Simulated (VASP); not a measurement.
# Mg3Au (P1) in VASP: single point with r2SCAN

Aim: the single point of Mg3Au with r2SCAN.

All numbers are computed with VASP 6.6.1; they aren't measurements. Logs are shortened: lines on timing, memory, paths and dates and some standing lists are left out, and cuts for length are marked.

## (1) The cell of the first run

The typed cell holds 8 atoms: a = 4.481 Å, b = 4.734 Å, c = 8.348 Å, α = 89.84°, β = 89.66°, γ = 119.87°.

## (2) Single point, r2SCAN

Input file POSCAR:

```
Mg3Au
1.0
    4.4805560000     -0.0657600000      0.0134050000
   -2.2972280000      4.1390800000      0.0061920000
    0.0244420000      0.0271480000      8.3476510000
Mg Au
6 2
Direct
    0.3947600000      0.6787790000      0.5763780000
    0.6752840000      0.3401360000      0.0923050000
    0.3306870000      0.6341300000      0.9138670000
    0.6253210000      0.3285230000      0.4141860000
    0.3146570000      0.6338530000      0.2586040000
    0.6302290000      0.2586690000      0.7574950000
    0.0010450000      0.9958480000      0.2460430000
    0.0266990000      0.9935540000      0.7816440000
```

Input file INCAR.step1:

```
  PREC = Accurate
  ENCUT = 520
  ISMEAR = -1
  SIGMA = 0.1
  LREAL = False
  LASPH = True
  NELM = 60
  NBANDS = 27
  GGA = PE
  ALGO = Normal
  EDIFF = 1E-4
  LWAVE = True
  LCHARG = False
```

Input file INCAR.step2:

```
  PREC = Accurate
  ENCUT = 520
  EDIFF = 1E-7
  ISMEAR = -1
  SIGMA = 0.1
  LREAL = False
  LASPH = True
  NELM = 60
  ALGO = Normal
  ISIF = 2
  LWAVE = False
  LCHARG = True
  METAGGA = R2SCAN
  LMIXTAU = True
  LELF = True
  LVHAR = True
  NBANDS = 27
  ISTART = 1
```

Input file KPOINTS:

```
Automatic mesh
0
Gamma
  5 5 2
  0.5 0 0
```

Potentials or basis: VASP PAW PBE potentials, release 64 (Mg, Au).

On the command line:

```console
$ cat potpaw_PBE.64/Mg/POTCAR potpaw_PBE.64/Au/POTCAR > POTCAR
$ cp INCAR.step1 INCAR
$ mpirun -np 1 vasp_std > vasp.out
$ cp INCAR.step2 INCAR
$ mpirun -np 1 vasp_std > vasp.out
```

OUTCAR:

```text
PREC = Accurate
   ENCUT = 520
   EDIFF = 1E-7
   ISMEAR = -1
   LREAL = False
   LASPH = True
   NELM = 60
   ISIF = 2
   METAGGA = R2SCAN
   ISTART = 1

 ion  position               nearest neighbor table
   1  0.395  0.679  0.576-   5 2.67   4 2.71   3 2.83   6 2.84   8 3.01   4 3.03   6 3.07   8 3.21
                             8 3.28   4 3.29   6 3.33   7 3.61
   2  0.675  0.340  0.092-   4 2.69   6 2.82   5 2.86   7 2.91   3 2.94   5 2.95   3 2.95   7 2.97
                             7 2.99   5 3.21   3 3.27
   3  0.331  0.634  0.914-   1 2.83   8 2.86   6 2.87   5 2.88   8 2.88   8 2.92   2 2.94   2 2.95
                             6 3.01   6 3.04   2 3.27
   4  0.625  0.329  0.414-   2 2.69   1 2.71   5 2.78   7 2.82   6 2.89   5 2.97   1 3.03   7 3.07
                             7 3.15   5 3.15   1 3.29
   5  0.315  0.634  0.259-   7 2.62   1 2.67   7 2.67   7 2.71   4 2.78   2 2.86   3 2.88   2 2.95
                             4 2.97   4 3.15   2 3.21
   6  0.630  0.259  0.757-   8 2.35   8 2.64   2 2.82   1 2.84   3 2.87   4 2.89   3 3.01   8 3.03
                             3 3.04   1 3.07   1 3.33
   7  0.001  0.996  0.246-   5 2.62   5 2.67   5 2.71   4 2.82   2 2.91   2 2.97   2 2.99   4 3.07
                             4 3.15   1 3.61
   8  0.027  0.994  0.782-   6 2.35   6 2.64   3 2.86   3 2.88   3 2.92   1 3.01   6 3.03   1 3.21
                             1 3.28

  LATTYP: Found a triclinic cell.
 ALAT       =     4.6216058919
 B/A-ratio  =     0.9695890781
 C/A-ratio  =     1.8062403249
 COS(alpha) =     0.0058713794
 COS(beta)  =     0.0084898126
 COS(gamma) =     0.4594431887

  Lattice vectors:

 A1 = (  -2.1833280000,  -4.0733200000,  -0.0195970000)
 A2 = (  -4.4805560000,   0.0657600000,  -0.0134050000)
 A3 = (  -0.0244420000,  -0.0271480000,  -8.3476510000)

Analysis of symmetry for initial positions (statically):
=====================================================================
 Subroutine PRICEL returns:
 Original cell was already a primitive cell.

 Routine SETGRP: Setting up the symmetry group for a
 triclinic supercell.

 Subroutine GETGRP returns: Found  1 space group operations
 (whereof  1 operations were pure point group operations)
 out of a pool of  2 trial point group operations.

The static configuration has the point symmetry C_1 .

Analysis of symmetry for dynamics (positions and initial velocities):
=====================================================================
 Subroutine PRICEL returns:
 Original cell was already a primitive cell.

 Routine SETGRP: Setting up the symmetry group for a
 triclinic supercell.

 Subroutine GETGRP returns: Found  1 space group operations
 (whereof  1 operations were pure point group operations)
 out of a pool of  2 trial point group operations.

The dynamic configuration has the point symmetry C_1 .

 Subroutine INISYM returns: Found  1 space group operations
 (whereof  1 operations are pure point group operations),
 and found     1 'primitive' translations

----------------------------------------------------------------------------------------

                                     Primitive cell

  volume of cell :     153.5464

  direct lattice vectors                    reciprocal lattice vectors
     4.480556000 -0.065760000  0.013405000     0.225022772  0.124891330 -0.001065037
    -2.297228000  4.139080000  0.006192000     0.003577457  0.243586305 -0.000802659
     0.024442000  0.027148000  8.347651000    -0.000364004 -0.000381240  0.119796485

  length of vectors
     4.481058596  4.733843900  8.347730928     0.257360111  0.243613896  0.119797645

  position of ions in fractional coordinates (direct lattice)
     0.394760000  0.678779000  0.576378000
     0.675284000  0.340136000  0.092305000
     0.330687000  0.634130000  0.913867000
     0.625321000  0.328523000  0.414186000
     0.314657000  0.633853000  0.258604000
     0.630229000  0.258669000  0.757495000
     0.001045000  0.995848000  0.246043000
     0.026699000  0.993554000  0.781644000

  ion indices of the primitive-cell ions
   primitive index   ion index
                 1           1
                 2           2
                 3           3
                 4           4
                 5           5
                 6           6
                 7           7
                 8           8

----------------------------------------------------------------------------------------

 KPOINTS: Automatic mesh

Automatic generation of k-mesh.
 Grid dimensions read from file:
 generate k-points for:    5    5    2

 Generating k-lattice:

  Cartesian coordinates                     Fractional coordinates (reciprocal lattice)
     0.045004554  0.024978266 -0.000213007     0.200000000  0.000000000 -0.000000000
     0.000715491  0.048717261 -0.000160532     0.000000000  0.200000000  0.000000000
    -0.000182002 -0.000190620  0.059898242    -0.000000000 -0.000000000  0.500000000

  Length of vectors
     0.051472022  0.048722779  0.059898822

  Shift w.r.t. Gamma in fractional coordinates (k-lattice)
     0.500000000  0.000000000  0.000000000

 Subroutine IBZKPT returns following result:
 ===========================================

 Found     26 irreducible k-points:

 Following reciprocal coordinates:
            Coordinates               Weight
  0.100000  0.000000  0.000000      2.000000
  0.300000 -0.000000 -0.000000      2.000000
  0.500000  0.000000  0.000000      1.000000
  0.100000  0.200000  0.000000      2.000000
  0.300000  0.200000 -0.000000      2.000000
  0.500000  0.200000 -0.000000      2.000000
[... 16 lines left out ...]
  0.300000  0.400000  0.500000      2.000000
  0.500000  0.400000  0.500000      2.000000
 [... further k-points ...]
   k-points           NKPTS =     26   k-points in BZ     NKDIM =     26   number of bands    NBANDS=     27
   number of dos      NEDOS =    301   number of ions     NIONS =      8
   total plane-waves  NPLWV =  82944
   dimension x,y,z NGX =    36 NGY =   36 NGZ =   64
   dimension x,y,z NGXF=    72 NGYF=   72 NGZF=  128
   ions per type =               6   2
   NGX,Y,Z   is equivalent  to a cutoff of  13.36, 12.64, 12.75 a.u.
   NGXF,Y,Z  is equivalent  to a cutoff of  26.71, 25.29, 25.49 a.u.
 SYSTEM =  unknown system
   PREC   = accura    normal or accurate (medium, high low for compatibility)
   ISTART =      1    job   : 0-new  1-cont  2-samecut
   ICHARG =      0    charge: 1-file 2-atom 10-const
   ISPIN  =      1    spin polarized calculation?
   LNONCOLLINEAR =      F non collinear calculations
   LSORBIT =      F    spin-orbit coupling
   LASPH  =      T    aspherical Exc in radial PAW
   ENCUT  =  520.0 eV  38.22 Ry    6.18 a.u.   8.33  8.80 15.52*2*pi/ulx,y,z
   NELM   =     60;   NELMIN=  2; NELMDL=  0     # of ELM steps
   EDIFF  = 0.1E-06   stopping-criterion for ELM
   LREAL  =      F    real-space projection
   EDIFFG = 0.1E-05   stopping-criterion for IOM
   NSW    =      0    number of steps for IOM
   IBRION =     -1    ionic relax: 0-MD 1-quasi-New 2-CG
   NFREE  =      0    steps in history (QN), initial steepest desc. (CG)
   ISIF   =      2    stress and relaxation
   ISYM   =      2    0-nonsym 1-usesym 2-fastsym
   POTIM  = 0.5000    time-step for ionic-motion
   TEBEG  =    0.0;   TEEND  =   0.0 temperature during run
   PSTRESS=    0.0 pullay stress
   NELECT =      34.0000    total number of electrons
   NUPDOWN=      -1.0000    fix difference up-down
   EMIN   =  10.00;   EMAX   =-10.00  energy-range for DOS
   EFERMI =   0.00;   METHOD = LEGACY
   ISMEAR =    -1;   SIGMA  =   0.10  broadening in eV -4-tet -1-fermi 0-gaus
   EFERMI_NEDOS =   21; number of points for ismear=-14 and -15
   IALGO  =     38    algorithm
   IMIX   =      4    mixing-type and parameters
     AMIX     =   0.40;   BMIX     =  1.00
     AMIX_MAG =   1.60;   BMIX_MAG =  1.00
  volume/ion in A,a.u.               =      19.19       129.52
  Fermi-wavevector in a.u.,A,eV,Ry     =   0.990424  1.871631 13.346504  0.980940
  Thomas-Fermi vector in A             =   2.122094
   LORBIT       =      0    0 simple, 1 ext, 2 COOP (PROOUT), +10 PAW based schemes
   METAGGA = R2SCAN    functional components
   LHFCALC =     F    Hartree Fock is set to
   AEXX    =    0.0000 exact exchange contribution
   IVDW    =     0    specifies the selected vdW correction
   LEPSILON=     F    determine dielectric tensor
   LRPA    =     F    only Hartree local field effects (RPA)
 non-spin polarized calculation
  energy-cutoff  :      520.00
  volume of cell :      153.55
 maximum number of plane-waves:      4149
 NGX is ok and might be reduce to    36
   NGX = 17   NGY = 17   NGZ = 31

 number of electron      34.0000001 magnetization

 Free energy of the ion-electron system (eV)
  ---------------------------------------------------
  ext. energy  EPLUGINS =         0.00000000
  ---------------------------------------------------
  free energy    TOTEN  =      -126.39933890 eV

  energy without entropy =     -126.31236530  energy(sigma->0) =     -126.35585210

 E-fermi :   4.5134     XC(G=0): -10.4003

 val. band max:        4.4638798386   @ k =  -0.1000   0.2000   0.5000
 cond. band min:       4.5358650276   @ k =   0.3000   0.4000   0.5000
 fundamental gap:      0.0719851890
 Fermi energy:         4.5134130297

 k-point     1 :       0.1000    0.0000    0.0000
  band No.  band energies     occupation
      1      -3.9486      2.00000
      2      -2.6903      2.00000
      3      -0.9572      2.00000
      4      -0.9126      2.00000
      5      -0.8259      2.00000
      6      -0.8116      2.00000
[... 19 lines left out ...]
     26       9.5251      0.00000
     27       9.5724      0.00000

 k-point     2 :       0.3000   -0.0000   -0.0000
  band No.  band energies     occupation
      1      -3.0399      2.00000
      2      -1.8414      2.00000
      3      -1.1051      2.00000
      4      -1.0259      2.00000
      5      -0.9316      2.00000
      6      -0.6754      2.00000
[... 19 lines left out ...]
     26      10.8594      0.00000
     27      11.1656      0.00000

 k-point     3 :       0.5000    0.0000    0.0000
  band No.  band energies     occupation
      1      -1.8603      2.00000
      2      -1.2649      2.00000
      3      -1.1144      2.00000
      4      -0.9596      2.00000
      5      -0.6461      2.00000
      6      -0.5058      2.00000
[... 19 lines left out ...]
     26      10.0335      0.00000
     27      11.6375      0.00000

 k-point     4 :       0.1000    0.2000    0.0000
  band No.  band energies     occupation
      1      -3.3362      2.00000
      2      -2.1511      2.00000
      3      -1.0643      2.00000
      4      -0.9528      2.00000
      5      -0.8828      2.00000
      6      -0.7097      2.00000
[... 19 lines left out ...]
     26      10.5446      0.00000
     27      11.0957      0.00000
[... 516 lines left out ...]
      4      -1.0439      2.00000
      5      -0.5746      2.00000
      6      -0.5097      2.00000
[... 19 lines left out ...]
     26      11.2503      0.00000
     27      11.7844      0.00000

 k-point    23 :       0.3000    0.4000    0.5000
  band No.  band energies     occupation
      1      -1.4993      2.00000
      2      -1.3834      2.00000
      3      -1.1300      2.00000
      4      -1.0323      2.00000
      5      -0.6013      2.00000
      6      -0.5621      2.00000
[... 19 lines left out ...]
     26      10.7461      0.00000
     27      11.4020      0.00000

 k-point    24 :       0.5000    0.4000    0.5000
  band No.  band energies     occupation
      1      -1.9283      2.00000
      2      -1.7110      2.00000
      3      -1.0588      2.00000
      4      -0.9453      2.00000
      5      -0.5987      2.00000
      6      -0.5852      2.00000
[... 19 lines left out ...]
     26      11.1256      0.00000
     27      11.2935      0.00000

 [... further k-points ...]

------------------------ aborting loop because EDIFF is reached ----------------------------------------

  FORCE on cell =-STRESS in cart. coord.  units (eV):
  Direction    XX          YY          ZZ          XY          YZ          ZX
  --------------------------------------------------------------------------------------
  -------------------------------------------------------------------------------------
  Total        6.9551933      1.5399545     12.3447082      0.8282967      0.3615762     -0.2368420
  in kB       72.5738667     16.0686341    128.8106849      8.6428506      3.7728613     -2.4713241
  external PRESSURE =      72.4843953 kB  Pullay stress =       0.0000000 kB

 VOLUME and BASIS-vectors are now :
 -----------------------------------------------------------------------------
  energy-cutoff  :      520.00
  volume of cell :      153.55
      direct lattice vectors                 reciprocal lattice vectors
     4.480556000 -0.065760000  0.013405000     0.225022772  0.124891330 -0.001065037
    -2.297228000  4.139080000  0.006192000     0.003577457  0.243586305 -0.000802659
     0.024442000  0.027148000  8.347651000    -0.000364004 -0.000381240  0.119796485

 POSITION                                       TOTAL-FORCE (eV/Angst)
 -----------------------------------------------------------------------------------
      0.22352      2.79921      4.82090        -0.490431      0.030633      0.960547
      2.24653      1.36595      0.78169        -0.098322     -0.502508     -0.288338
      0.04726      2.62778      7.63700         0.002895      0.032765      0.086278
      2.05722      1.32991      3.46790         0.830334     -0.575014      0.147234
     -0.03995      2.60990      2.16688        -0.318650      0.770908     -0.524962
      2.24807      1.04977      6.33335         1.614361      1.845296     -0.492287
     -2.27699      4.12851      2.06006        -0.136211     -0.283999     -0.088269
     -2.14369      4.13186      6.53140        -1.403976     -1.318081      0.199797
 -----------------------------------------------------------------------------------
    total drift:                               -0.000501     -0.001503      0.001450

  FREE ENERGIE OF THE ION-ELECTRON SYSTEM (eV)
  ---------------------------------------------------
  free  energy   TOTEN  =      -126.3993388964 eV

  energy  without entropy=     -126.3123652987  energy(sigma->0) =     -126.35585210
```

Wall time 6 min (1 thread of AMD EPYC 7R13 (Zen 3), shared host); peak memory 0.31 GiB.

What came out:

* Free energy: -126.3993 eV
* Pressure: 7.2 GPa
* Largest force: 2.501 eV/Å
* Band gap on the k mesh: zero (bands 17 and 18 overlap by 2.09 eV)

Forces on the atoms (eV/Å):
```
Mg  -0.490  0.031  0.961
Mg  -0.098 -0.503 -0.288
Mg   0.003  0.033  0.086
Mg   0.830 -0.575  0.147
Mg  -0.319  0.771 -0.525
Mg   1.614  1.845 -0.492
Au  -0.136 -0.284 -0.088
Au  -1.404 -1.318  0.200
```

Caveat: the k points lie up to 0.38 Å⁻¹ apart, too coarse for converged energies and pressures of a metal; the PAW data sets were made with another functional, which shifts forces and pressure a little; spin-orbit coupling is left out, which moves the levels of the heavy elements.

The gap in the log of VASP goes by the Fermi energy; the results here count the filled bands.